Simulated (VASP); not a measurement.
Computed with PBE GGA, VASP's PBE PAW potentials (set 64) (plane waves; VASP 6.6.1).

VASP ran on this input.

KPOINTS:
```
Automatic mesh
0
gamma
  4 3 1
```

### INCAR
```
# general
SYSTEM =RbBr(110) slab
PREC   =Normal
ENCUT  =400
LREAL  =.False.
LASPH  =.True.

# electronic loop
EDIFF  =1E-5
NELM   =100
NELMIN =4
ALGO   =Normal
LMAXMIX=4

# smearing
ISMEAR =0
SIGMA  =0.05

# functional
GGA    =PE

# ions
IBRION =2
NSW    =50
ISIF   =2
EDIFFG =-0.03

# output
LWAVE  =.True.
LCHARG =.False.

# other
LDIPOL =.True.
IDIPOL =3
DIPOL  =0.5 0.5 0.5
```

POSCAR:
```
RbBr(110) slab
1
    4.9667633738     0.0000000000     0.0000000000
    0.0000000000     7.0240637240     0.0000000000
   -0.0000000000    -0.0000000000    30.1921549741
Rb Br
6 6
Direct
  0.0000000000   0.0000000000   0.2943690000
  0.5000000000   0.5000000000   0.3766210000
  0.0000000000   0.0000000000   0.4588740000
  0.5000000000   0.5000000000   0.5411260000
  0.0000000000   0.0000000000   0.6233790000
  0.5000000000   0.5000000000   0.7056310000
  0.5000000000   0.0000000000   0.3766210000
  0.0000000000   0.5000000000   0.2943690000
  0.5000000000   0.0000000000   0.5411260000
  0.0000000000   0.5000000000   0.4588740000
  0.5000000000   0.0000000000   0.7056310000
  0.0000000000   0.5000000000   0.6233790000
```

POTCAR, in this order: Rb_sv Br (PBE.64 set). Program: vasp_std.

The run wrote:

### OSZICAR
```
       N       E                     dE             d eps       ncg     rms          rms(c)
DAV:   1     0.798204745289E+03    0.79820E+03   -0.31166E+04   748   0.104E+03
DAV:   2     0.884139487713E+02   -0.70979E+03   -0.69666E+03   965   0.248E+02
DAV:   3    -0.341475244515E+02   -0.12256E+03   -0.12231E+03   863   0.100E+02
DAV:   4    -0.378942456495E+02   -0.37467E+01   -0.37422E+01   800   0.236E+01
DAV:   5    -0.380915151180E+02   -0.19727E+00   -0.19724E+00  1144   0.374E+00    0.627E+00
DAV:   6    -0.362029322236E+02    0.18886E+01   -0.34855E+00   784   0.409E+00    0.432E+00
DAV:   7    -0.358293542847E+02    0.37358E+00   -0.14770E+00   848   0.286E+00    0.236E+00
DAV:   8    -0.358127651307E+02    0.16589E-01   -0.21058E-01   936   0.139E+00    0.430E-01
DAV:   9    -0.358050484051E+02    0.77167E-02   -0.40215E-02   840   0.498E-01    0.280E-01
DAV:  10    -0.358033034286E+02    0.17450E-02   -0.25224E-02   792   0.468E-01    0.125E-01
DAV:  11    -0.358052989101E+02   -0.19955E-02   -0.30366E-03  1032   0.137E-01    0.796E-02
DAV:  12    -0.358080847656E+02   -0.27859E-02   -0.96695E-04   752   0.938E-02    0.406E-02
DAV:  13    -0.358099365350E+02   -0.18518E-02   -0.78413E-04   816   0.683E-02    0.238E-02
DAV:  14    -0.358110805061E+02   -0.11440E-02   -0.34500E-04   743   0.444E-02    0.156E-02
DAV:  15    -0.358119215343E+02   -0.84103E-03   -0.99965E-05   680   0.271E-02    0.864E-03
DAV:  16    -0.358124089302E+02   -0.48740E-03   -0.46551E-05   575   0.167E-02    0.390E-03
DAV:  17    -0.358125448066E+02   -0.13588E-03   -0.12698E-05   560   0.792E-03    0.261E-03
DAV:  18    -0.358126492546E+02   -0.10445E-03   -0.11558E-05   520   0.631E-03    0.143E-03
DAV:  19    -0.358127030574E+02   -0.53803E-04   -0.56698E-06   512   0.399E-03    0.935E-04
DAV:  20    -0.358127364555E+02   -0.33398E-04   -0.20203E-06   468   0.251E-03    0.672E-04
DAV:  21    -0.358127602426E+02   -0.23787E-04   -0.13172E-06   463   0.186E-03    0.367E-04
DAV:  22    -0.358127685062E+02   -0.82635E-05   -0.64723E-07   471   0.128E-03
   1 F= -.35812769E+02 E0= -.35812769E+02  d E =-.358128E+02
       N       E                     dE             d eps       ncg     rms          rms(c)
DAV:   1    -0.358175598919E+02   -0.47996E-02   -0.58434E-01   728   0.225E+00    0.190E-01
DAV:   2    -0.358191099235E+02   -0.15500E-02   -0.16964E-02   767   0.434E-01    0.722E-02
DAV:   3    -0.358191432676E+02   -0.33344E-04   -0.85216E-04   983   0.717E-02    0.492E-02
DAV:   4    -0.358191383463E+02    0.49213E-05   -0.57209E-05   726   0.249E-02
   2 F= -.35819138E+02 E0= -.35819138E+02  d E =-.636984E-02
       N       E                     dE             d eps       ncg     rms          rms(c)
DAV:   1    -0.358208861122E+02   -0.17428E-02   -0.52410E+00   692   0.674E+00    0.573E-01
DAV:   2    -0.358348866285E+02   -0.14001E-01   -0.15288E-01   730   0.130E+00    0.219E-01
DAV:   3    -0.358351866303E+02   -0.30000E-03   -0.76956E-03  1031   0.219E-01    0.149E-01
DAV:   4    -0.358351123991E+02    0.74231E-04   -0.53470E-04   767   0.774E-02    0.838E-02
DAV:   5    -0.358351930783E+02   -0.80679E-04   -0.28519E-04   805   0.549E-02    0.244E-02
DAV:   6    -0.358352560402E+02   -0.62962E-04   -0.45059E-05   743   0.198E-02    0.105E-02
DAV:   7    -0.358352703642E+02   -0.14324E-04   -0.38977E-06   488   0.617E-03    0.635E-03
DAV:   8    -0.358353061282E+02   -0.35764E-04   -0.92298E-06   493   0.768E-03    0.202E-03
DAV:   9    -0.358353188033E+02   -0.12675E-04   -0.27872E-06   479   0.426E-03    0.222E-03
DAV:  10    -0.358353316628E+02   -0.12860E-04   -0.31789E-06   461   0.387E-03    0.163E-03
DAV:  11    -0.358353359735E+02   -0.43107E-05   -0.12481E-06   472   0.250E-03
   3 F= -.35835336E+02 E0= -.35835336E+02  d E =-.225675E-01
       N       E                     dE             d eps       ncg     rms          rms(c)
DAV:   1    -0.357944176287E+02    0.40914E-01   -0.21031E+01   684   0.135E+01    0.119E+00
DAV:   2    -0.358520964394E+02   -0.57679E-01   -0.63212E-01   722   0.264E+00    0.449E-01
DAV:   3    -0.358531323892E+02   -0.10359E-02   -0.32131E-02  1047   0.454E-01    0.305E-01
DAV:   4    -0.358526791596E+02    0.45323E-03   -0.21025E-03   783   0.156E-01    0.174E-01
DAV:   5    -0.358528016010E+02   -0.12244E-03   -0.12364E-03   782   0.115E-01    0.521E-02
DAV:   6    -0.358529397042E+02   -0.13810E-03   -0.18640E-04   815   0.408E-02    0.221E-02
DAV:   7    -0.358529721733E+02   -0.32469E-04   -0.19307E-05   656   0.116E-02    0.134E-02
DAV:   8    -0.358530428386E+02   -0.70665E-04   -0.18136E-05   515   0.120E-02    0.449E-03
DAV:   9    -0.358530812778E+02   -0.38439E-04   -0.89958E-06   495   0.814E-03    0.392E-03
DAV:  10    -0.358531121964E+02   -0.30919E-04   -0.98304E-06   501   0.702E-03    0.286E-03
DAV:  11    -0.358531183469E+02   -0.61505E-05   -0.16347E-06   496   0.349E-03
   4 F= -.35853118E+02 E0= -.35853118E+02  d E =-.403498E-01
       N       E                     dE             d eps       ncg     rms          rms(c)
DAV:   1    -0.358463064475E+02    0.68057E-02   -0.29206E+00   700   0.504E+00    0.433E-01
DAV:   2    -0.358541699722E+02   -0.78635E-02   -0.85713E-02   750   0.974E-01    0.167E-01
DAV:   3    -0.358543292938E+02   -0.15932E-03   -0.43048E-03   982   0.163E-01    0.113E-01
DAV:   4    -0.358542934463E+02    0.35847E-04   -0.32004E-04   767   0.590E-02    0.616E-02
DAV:   5    -0.358543418964E+02   -0.48450E-04   -0.14487E-04   791   0.388E-02    0.156E-02
DAV:   6    -0.358543731526E+02   -0.31256E-04   -0.20261E-05   629   0.136E-02    0.795E-03
DAV:   7    -0.358543816132E+02   -0.84606E-05   -0.25478E-06   504   0.478E-03
   5 F= -.35854382E+02 E0= -.35854382E+02  d E =-.416131E-01
       N       E                     dE             d eps       ncg     rms          rms(c)
DAV:   1    -0.358543282536E+02    0.44899E-04   -0.34804E-02   732   0.550E-01    0.478E-02
DAV:   2    -0.358544225682E+02   -0.94315E-04   -0.10194E-03   774   0.106E-01    0.182E-02
DAV:   3    -0.358544244514E+02   -0.18832E-05   -0.50918E-05   703   0.180E-02    0.120E-02
DAV:   4    -0.358544249693E+02   -0.51792E-06   -0.48244E-06   461   0.782E-03
   6 F= -.35854425E+02 E0= -.35854425E+02  d E =-.416565E-01
       N       E                     dE             d eps       ncg     rms          rms(c)
DAV:   1    -0.358544461792E+02   -0.21728E-04   -0.37709E-01   684   0.182E+00    0.167E-01
DAV:   2    -0.358555417746E+02   -0.10956E-02   -0.12422E-02   758   0.360E-01    0.670E-02
DAV:   3    -0.358555333367E+02    0.84379E-05   -0.51891E-04   965   0.588E-02    0.483E-02
DAV:   4    -0.358555030646E+02    0.30272E-04   -0.50799E-05   719   0.225E-02    0.290E-02
DAV:   5    -0.358554906140E+02    0.12451E-04   -0.33304E-05   630   0.184E-02    0.103E-02
DAV:   6    -0.358554879666E+02    0.26474E-05   -0.78720E-06   494   0.107E-02
   7 F= -.35855488E+02 E0= -.35855488E+02  d E =-.106300E-02
       N       E                     dE             d eps       ncg     rms          rms(c)
DAV:   1    -0.358530487021E+02    0.24419E-02   -0.11075E+00   684   0.312E+00    0.288E-01
DAV:   2    -0.358562600111E+02   -0.32113E-02   -0.36559E-02   767   0.618E-01    0.115E-01
DAV:   3    -0.358562280366E+02    0.31975E-04   -0.15150E-03   984   0.101E-01    0.829E-02
DAV:   4    -0.358561307369E+02    0.97300E-04   -0.15586E-04   766   0.394E-02    0.497E-02
DAV:   5    -0.358560866251E+02    0.44112E-04   -0.10076E-04   679   0.317E-02    0.177E-02
DAV:   6    -0.358560738925E+02    0.12733E-04   -0.30908E-05   655   0.184E-02    0.578E-03
DAV:   7    -0.358560721702E+02    0.17223E-05   -0.72039E-06   512   0.835E-03
   8 F= -.35856072E+02 E0= -.35856072E+02  d E =-.164720E-02
```

### OUTCAR
```
------------------------ aborting loop because EDIFF is reached ----------------------------------------
  FORCE on cell =-STRESS in cart. coord.  units (eV):
  Direction    XX          YY          ZZ          XY          YZ          ZX
  --------------------------------------------------------------------------------------
  Total        0.7766023     -2.3258584     -0.3890409      0.0000000      0.0000000      0.0000000
  in kB        1.1812810     -3.5378370     -0.5917657      0.0000000      0.0000000      0.0000000
  external PRESSURE =      -0.9827739 kB  Pullay stress =       0.0000000 kB
  volume of cell :     1053.31
      direct lattice vectors                 reciprocal lattice vectors
     4.966763374  0.000000000  0.000000000     0.201338362  0.000000000  0.000000000
     0.000000000  7.024063724  0.000000000     0.000000000  0.142367729  0.000000000
     0.000000000  0.000000000 30.192154974     0.000000000  0.000000000  0.033121187
 POSITION                                       TOTAL-FORCE (eV/Angst)
 -----------------------------------------------------------------------------------
      0.00000      0.00000      8.99321         0.000000      0.000000      0.019664
      2.48338      3.51203     11.28085         0.000000      0.000000      0.013830
      0.00000      0.00000     13.86357         0.000000      0.000000      0.010122
      2.48338      3.51203     16.32858         0.000000      0.000000     -0.010122
      0.00000      0.00000     18.91130         0.000000      0.000000     -0.013830
      2.48338      3.51203     21.19894         0.000000      0.000000     -0.019664
      2.48338      0.00000     11.30451         0.000000      0.000000      0.007083
      0.00000      3.51203      8.93004         0.000000      0.000000     -0.004683
      2.48338      0.00000     16.31998         0.000000      0.000000      0.015361
      0.00000      3.51203     13.87217         0.000000      0.000000     -0.015361
      2.48338      0.00000     21.26212         0.000000      0.000000      0.004683
      0.00000      3.51203     18.88764         0.000000      0.000000     -0.007083
 -----------------------------------------------------------------------------------
    total drift:                                0.000000      0.000000     -0.000000
  FREE ENERGIE OF THE ION-ELECTRON SYSTEM (eV)
  ---------------------------------------------------
  free  energy   TOTEN  =       -35.8560721702 eV

  energy  without entropy=      -35.8560721702  energy(sigma->0) =      -35.85607217

 reached required accuracy - stopping structural energy minimisation
```
(Selected blocks of OUTCAR.)

CONTCAR:
```
RbBr(110) slab
   1.00000000000000
     4.9667633738000001    0.0000000000000000    0.0000000000000000
     0.0000000000000000    7.0240637240000003    0.0000000000000000
     0.0000000000000000    0.0000000000000000   30.1921549740999993
  Rb              Br
     6     6
Direct
     0.0000000000000000    0.0000000000000000    0.2978659306373559
     0.5000000000000000    0.5000000000000000    0.3736353015795805
     0.0000000000000000    0.0000000000000000    0.4591780213362965
     0.5000000000000000    0.5000000000000000    0.5408219786637034
     0.0000000000000000    0.0000000000000000    0.6263646984204194
     0.5000000000000000    0.5000000000000000    0.7021340693626442
     0.5000000000000000    0.0000000000000000    0.3744189208554665
     0.0000000000000000    0.5000000000000000    0.2957734793764569
     0.5000000000000000    0.0000000000000000    0.5405372063350765
     0.0000000000000000    0.5000000000000000    0.4594627936649235
     0.5000000000000000    0.0000000000000000    0.7042265206235432
     0.0000000000000000    0.5000000000000000    0.6255810791445334
```

The cell is a thin slab with vacuum, built from RbBr (rock salt): (110) face.
